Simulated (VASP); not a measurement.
All values below come from PBE GGA, VASP's PBE PAW potentials (set 64) (plane waves; VASP).

A VASP calculation is set up with these files.

INCAR:
```
NELM = 100
LCHARG = F
EDIFF = 1E-6   ! SCF stop (eV)
LASPH = T   ! aspherical one-centre terms
LMAXMIX = 6   ! l cut-off of mixed one-centre charges
ISMEAR = 0
ENCUT = 575   ! plane-wave cut-off (eV)
LWAVE = F
ALGO = Normal   ! blocked Davidson
SYSTEM = ErN
LREAL = F   ! projection in real space or not
ISIF = 2   ! forces and stress, cell fixed
SIGMA = 0.05   ! width (eV)
PREC = Accurate
GGA = PE   ! PBE
```

### KPOINTS
```
Regular mesh
0
Gamma
  9 9 9
```

File POSCAR:
```
ErN
1.0
  0.0000000000   2.4088000000   2.4088000000
  2.4088000000   0.0000000000   2.4088000000
  2.4088000000   2.4088000000   0.0000000000
Er N
1 1
Direct
  0.0000000000   0.0000000000   0.0000000000
  0.5000000000   0.5000000000   0.5000000000
```

POTCAR, in this order: Er_3 N (PBE.64 set). Program: vasp_std.

What VASP printed:

OUTCAR:
```
 ion  position               nearest neighbor table
   1  0.000  0.000  0.000-   2 2.41   2 2.41   2 2.41   2 2.41   2 2.41   2 2.41
   2  0.500  0.500  0.500-   1 2.41   1 2.41   1 2.41   1 2.41   1 2.41   1 2.41
  LATTYP: Found a face centered cubic cell.
 ALAT       =     4.8176000000
 Subroutine PRICEL returns:
 Original cell was already a primitive cell.
 Subroutine GETGRP returns: Found 48 space group operations
The static configuration has the point symmetry O_h .
The dynamic configuration has the point symmetry O_h .
 Subroutine INISYM returns: Found 48 space group operations
 Subroutine IBZKPT returns following result:
 Found     35 irreducible k-points:

 Following reciprocal coordinates:
            Coordinates               Weight
  0.000000  0.000000  0.000000      1.000000
  0.111111  0.000000  0.000000      8.000000
  0.222222  0.000000  0.000000      8.000000
  0.333333  0.000000  0.000000      8.000000
  0.444444  0.000000  0.000000      8.000000
  0.111111  0.111111  0.000000      6.000000
  0.222222  0.111111  0.000000     24.000000
  0.333333  0.111111  0.000000     24.000000
  0.444444  0.111111  0.000000     24.000000
 -0.444444  0.111111  0.000000     24.000000
 -0.333333  0.111111  0.000000     24.000000
 -0.222222  0.111111  0.000000     24.000000
 -0.111111  0.111111  0.000000     12.000000
  0.222222  0.222222  0.000000      6.000000
  0.333333  0.222222  0.000000     24.000000
  0.444444  0.222222  0.000000     24.000000
 -0.444444  0.222222  0.000000     24.000000
 -0.333333  0.222222  0.000000     24.000000
 -0.222222  0.222222  0.000000     12.000000
  0.333333  0.333333  0.000000      6.000000
  0.444444  0.333333  0.000000     24.000000
 -0.444444  0.333333  0.000000     24.000000
 -0.333333  0.333333  0.000000     12.000000
  0.444444  0.444444  0.000000      6.000000
...
```

**OSZICAR**
```
       N       E                     dE             d eps       ncg     rms          rms(c)
DAV:   1     0.481150809107E+02    0.48115E+02   -0.72608E+03  1142   0.144E+03
DAV:   2    -0.142913253159E+02   -0.62406E+02   -0.57386E+02  1306   0.435E+02
DAV:   3    -0.186022187743E+02   -0.43109E+01   -0.42642E+01  1271   0.103E+02
DAV:   4    -0.186644435580E+02   -0.62225E-01   -0.62112E-01  1247   0.748E+00
DAV:   5    -0.186647545759E+02   -0.31102E-03   -0.31052E-03  1116   0.484E-01    0.283E+01
DAV:   6    -0.165135262030E+02    0.21512E+01   -0.16637E+01  1388   0.358E+01    0.250E+01
DAV:   7    -0.163956895917E+02    0.11784E+00   -0.88743E-01  1376   0.886E+00    0.163E+01
DAV:   8    -0.163984336227E+02   -0.27440E-02   -0.56276E-02  1239   0.410E+00    0.312E+00
DAV:   9    -0.163972793484E+02    0.11543E-02   -0.26589E-03  1254   0.725E-01    0.515E-01
DAV:  10    -0.163974383731E+02   -0.15902E-03   -0.31742E-04  1189   0.215E-01    0.116E-01
DAV:  11    -0.163974359471E+02    0.24261E-05   -0.14333E-05  1043   0.473E-02    0.136E-02
DAV:  12    -0.163974361093E+02   -0.16225E-06   -0.43519E-06  1088   0.256E-02
   1 F= -.16397436E+02 E0= -.16397419E+02  d E =-.333035E-04
```

File OUTCAR:
```
------------------------ aborting loop because EDIFF is reached ----------------------------------------
  FORCE on cell =-STRESS in cart. coord.  units (eV):
  Direction    XX          YY          ZZ          XY          YZ          ZX
  --------------------------------------------------------------------------------------
  Total        0.4976056      0.4976056      0.4976056      0.0000000      0.0000000      0.0000000
  in kB       28.5209235     28.5209235     28.5209235      0.0000000      0.0000000      0.0000000
  external PRESSURE =      28.5209235 kB  Pullay stress =       0.0000000 kB
  volume of cell :       27.95
      direct lattice vectors                 reciprocal lattice vectors
     0.000000000  2.408800000  2.408800000    -0.207572235  0.207572235  0.207572235
     2.408800000  0.000000000  2.408800000     0.207572235 -0.207572235  0.207572235
     2.408800000  2.408800000  0.000000000     0.207572235  0.207572235 -0.207572235
  FREE ENERGIE OF THE ION-ELECTRON SYSTEM (eV)
  ---------------------------------------------------
  free  energy   TOTEN  =       -16.3974361093 eV

  energy  without entropy=      -16.3974028058  energy(sigma->0) =      -16.39741946
```
(Selected blocks of OUTCAR.)

The 4f electrons are frozen in the core of the lanthanide potential, so 4f levels, which can set the real gap, and their magnetism are missing.

The structure comes from a computed database's ErN entry (Fm-3m); how it stands against other phases isn't given here. The cell was not relaxed at this level. The run is one of a series of settings (ENCUT = 575 against the base run), some of them coarse on purpose.
